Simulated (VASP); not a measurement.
# VAs (F-43m) in VASP: single point with PBE

Aim: the single point of VAs with PBE.

All numbers are computed with VASP 6.6.1; they aren't measurements. Logs are shortened: lines on timing, memory, paths and dates and some standing lists are left out, and cuts for length are marked.

### 1 The cell of the first run

It takes space group F-43m (No. 216, cubic). The conventional cell has a = 5.690 Å, b = 5.690 Å, c = 5.690 Å, α = 90.00°, β = 90.00°, γ = 90.00°. V (site symmetry -43m) has 4 As at 2.46 Å within 3.3 Å. As (site symmetry -43m) has 4 V at 2.46 Å within 3.3 Å.

### 2 Single point, PBE, collinear spin, ferromagnetic start

Input file INCAR:

```
ALGO = Normal
EDIFF = 1E-6
ENCUT = 500
GGA = PE
GGA_COMPAT = False
ISIF = 2
ISMEAR = -1
ISPIN = 2
LASPH = True
LCHARG = False
LMAXMIX = 4
LORBIT = 11
LREAL = False
LWAVE = False
MAGMOM = 2 0
NBANDS = 20
NELM = 200
PREC = Accurate
SIGMA = 0.1
```

Input file KPOINTS:

```
k-points
0
Gamma
  8 8 8
```

Input file POSCAR:

```
VAs
1.0
    0.0000000000      2.8450000000      2.8450000000
    2.8450000000      0.0000000000      2.8450000000
    2.8450000000      2.8450000000      0.0000000000
V As
1 1
Direct
    0.0000000000      0.0000000000      0.0000000000
    0.2500000000      0.2500000000      0.2500000000
```

Potentials or basis: VASP PAW PBE potentials, release 64 (V_sv, As).

On the command line:

```
cat potpaw_PBE.64/V_sv/POTCAR potpaw_PBE.64/As/POTCAR > POTCAR
mpirun -np 1 vasp_std > vasp.out
```

OUTCAR:

```text
EDIFF = 1E-6
   ENCUT = 500
   GGA = PE
   ISIF = 2
   ISMEAR = -1
   ISPIN = 2
   LASPH = True
   LORBIT = 11
   LREAL = False
   NELM = 200
   PREC = Accurate

 ion  position               nearest neighbor table
   1  0.000  0.000  0.000-   2 2.46   2 2.46   2 2.46   2 2.46
   2  0.250  0.250  0.250-   1 2.46   1 2.46   1 2.46   1 2.46

  LATTYP: Found a face centered cubic cell.
 ALAT       =     5.6900000000

  Lattice vectors:

 A1 = (   0.0000000000,   2.8450000000,   2.8450000000)
 A2 = (   2.8450000000,   0.0000000000,   2.8450000000)
 A3 = (   2.8450000000,   2.8450000000,   0.0000000000)

Analysis of symmetry for initial positions (statically):
=====================================================================
 Subroutine PRICEL returns:
 Original cell was already a primitive cell.

 Routine SETGRP: Setting up the symmetry group for a
 face centered cubic supercell.

 Subroutine GETGRP returns: Found 24 space group operations
 (whereof 24 operations were pure point group operations)
 out of a pool of 48 trial point group operations.

The static configuration has the point symmetry T_d .

Analysis of symmetry for dynamics (positions and initial velocities):
=====================================================================
 Subroutine PRICEL returns:
 Original cell was already a primitive cell.

 Routine SETGRP: Setting up the symmetry group for a
 face centered cubic supercell.

 Subroutine GETGRP returns: Found 24 space group operations
 (whereof 24 operations were pure point group operations)
 out of a pool of 48 trial point group operations.

The dynamic configuration has the point symmetry T_d .

Analysis of structural, dynamic, and magnetic symmetry:
=====================================================================
 Subroutine PRICEL returns:
 Original cell was already a primitive cell.

 Routine SETGRP: Setting up the symmetry group for a
 face centered cubic supercell.

 Subroutine GETGRP returns: Found 24 space group operations
 (whereof 24 operations were pure point group operations)
 out of a pool of 48 trial point group operations.

The overall configuration has the point symmetry T_d .

 Subroutine INISYM returns: Found 24 space group operations
 (whereof 24 operations are pure point group operations),
 and found     1 'primitive' translations

----------------------------------------------------------------------------------------
[... 113 lines left out ...]
     AMIX_MAG =   1.60;   BMIX_MAG =  1.00
  volume/ion in A,a.u.               =      23.03       155.40
  Fermi-wavevector in a.u.,A,eV,Ry     =   1.196943  2.261894 19.492687  1.432672
  Thomas-Fermi vector in A             =   2.332870
   LORBIT       =     11    0 simple, 1 ext, 2 COOP (PROOUT), +10 PAW based schemes
   GGA     = PE    functional components
   LHFCALC =     F    Hartree Fock is set to
   AEXX    =    0.0000 exact exchange contribution
   IVDW    =     0    specifies the selected vdW correction
   LEPSILON=     F    determine dielectric tensor
   LRPA    =     F    only Hartree local field effects (RPA)
 spin polarized calculation
  energy-cutoff  :      500.00
  volume of cell :       46.06
 maximum number of plane-waves:      1211
 NGX is ok and might be reduce to    30
   NGX = 15   NGY = 15   NGZ = 15

 number of electron      18.0000004 magnetization       1.9917181

 Free energy of the ion-electron system (eV)
  ---------------------------------------------------
  ext. energy  EPLUGINS =         0.00000000
  ---------------------------------------------------
  free energy    TOTEN  =       -13.40568122 eV

  energy without entropy =      -13.34514701  energy(sigma->0) =      -13.37541412

 E-fermi :   4.1710     XC(G=0):  -9.5946

 val. band max:        4.1582854303   @ k =  -0.3750   0.5000   0.1250
 cond. band min:       4.2341836189   @ k =  -0.3750   0.3750   0.1250
 fundamental gap:      0.0758981885
 Fermi energy:         4.1709967466

 spin component 1

 k-point     1 :       0.0000    0.0000    0.0000
  band No.  band energies     occupation
      1     -60.6624      1.00000
      2     -34.5312      1.00000
      3     -34.5312      1.00000
      4     -34.5312      1.00000
      5      -7.0331      1.00000
      6       1.7475      1.00000
[... 541 lines left out ...]
     19      16.9797      0.00000
     20      18.8605      0.00000

 [... further k-points ...]

 spin component 2

 k-point     1 :       0.0000    0.0000    0.0000
  band No.  band energies     occupation
      1     -58.7431      1.00000
      2     -32.6273      1.00000
      3     -32.6273      1.00000
      4     -32.6273      1.00000
      5      -7.0597      1.00000
      6       2.3569      1.00000
[... 541 lines left out ...]
     19      17.3594      0.00000
     20      19.2190      0.00000

 [... further k-points ...]

------------------------ aborting loop because EDIFF is reached ----------------------------------------

  FORCE on cell =-STRESS in cart. coord.  units (eV):
  Direction    XX          YY          ZZ          XY          YZ          ZX
  --------------------------------------------------------------------------------------
  -------------------------------------------------------------------------------------
  Total       -0.0538615     -0.0538615     -0.0538615     -0.0000000     -0.0000000     -0.0000000
  in kB       -1.8737521     -1.8737521     -1.8737521     -0.0000000     -0.0000000     -0.0000000
  external PRESSURE =      -1.8737521 kB  Pullay stress =       0.0000000 kB

 VOLUME and BASIS-vectors are now :
 -----------------------------------------------------------------------------
  energy-cutoff  :      500.00
  volume of cell :       46.06
      direct lattice vectors                 reciprocal lattice vectors
     0.000000000  2.845000000  2.845000000    -0.175746924  0.175746924  0.175746924
     2.845000000  0.000000000  2.845000000     0.175746924 -0.175746924  0.175746924
     2.845000000  2.845000000  0.000000000     0.175746924  0.175746924 -0.175746924

 POSITION                                       TOTAL-FORCE (eV/Angst)
 -----------------------------------------------------------------------------------
      0.00000      0.00000      0.00000        -0.000000     -0.000000     -0.000000
      1.42250      1.42250      1.42250         0.000000      0.000000      0.000000
 -----------------------------------------------------------------------------------
    total drift:                                0.000000      0.000000      0.000000

  FREE ENERGIE OF THE ION-ELECTRON SYSTEM (eV)
  ---------------------------------------------------
  free  energy   TOTEN  =       -13.4056812237 eV

  energy  without entropy=      -13.3451470083  energy(sigma->0) =      -13.37541412

 total charge

# of ion       s       p       d       tot
------------------------------------------
    1        2.240   6.128   3.066  11.434
    2        1.215   1.649   0.034   2.898
--------------------------------------------------
tot          3.454   7.777   3.100  14.331

 magnetization (x)

# of ion       s       p       d       tot
------------------------------------------
    1        0.021   0.003   1.919   1.943
    2       -0.017  -0.156   0.024  -0.148
--------------------------------------------------
tot          0.004  -0.152   1.943   1.795
```

stdout:

```text
POSCAR found type information on POSCAR V As
 POSCAR found :  2 types and       2 ions
 scaLAPACK will be used
 LDA part: xc-table for (Slater+PW92), standard interpolation
 POSCAR, INCAR and KPOINTS ok, starting setup
 FFT: planning ... GRIDC
 FFT: planning ... GRID_SOFT
 FFT: planning ... GRID
 WAVECAR not read
 entering main loop
```

Run time: 43 s. Hardware: 1 thread of Intel Xeon (Emerald Rapids), shared host; peak memory 0.21 GiB.

Results:

```yaml
Free_energy: -13.4057 eV
Pressure: -0.2 GPa
Band_gap_on_the_k_mesh: 0.08 eV (least direct gap 0.17 eV)
Net_moment: 1.99 μB per cell
Site_moments: V +1.94; As -0.15 μB
Valence_electrons_inside_the_program's_atomic_spheres: V 11.43; As 2.90
```

Levels at points of the mesh, in eV from the valence-band top:
Spin up:
| k point | band 6 | band 7 | band 8 | band 9 | band 10 | band 11 | band 12 | band 13 | band 14 | band 15 |
| --- | --- | --- | --- | --- | --- | --- | --- | --- | --- | --- |
| (0.00, 0.00, 0.00) | -2.32 | -2.32 | -2.32 | -0.33 | -0.33 | 3.41 | 4.46 | 4.46 | 4.46 | 7.47 |
| (0.50, 0.00, 0.00) | -3.92 | -2.10 | -2.10 | -0.10 | -0.10 | 0.30 | 2.71 | 2.71 | 5.13 | 8.11 |
| (0.50, 0.50, 0.00) | -4.00 | -1.56 | -1.56 | -0.68 | 0.00 | 0.24 | 0.89 | 0.89 | 4.98 | 6.33 |
Spin down:
| k point | band 5 | band 6 | band 7 | band 8 | band 9 | band 10 | band 11 | band 12 |
| --- | --- | --- | --- | --- | --- | --- | --- | --- |
| (0.00, 0.00, 0.00) | -11.12 | -1.71 | -1.71 | -1.71 | 1.70 | 1.70 | 3.85 | 5.21 |
| (0.50, 0.00, 0.00) | -10.15 | -3.69 | -1.47 | -1.47 | 1.65 | 1.82 | 1.82 | 3.56 |
| (0.50, 0.50, 0.00) | -9.83 | -3.63 | -1.28 | -1.28 | 0.38 | 1.95 | 2.12 | 2.12 |

Caveat: the smearing spreads over this small gap.
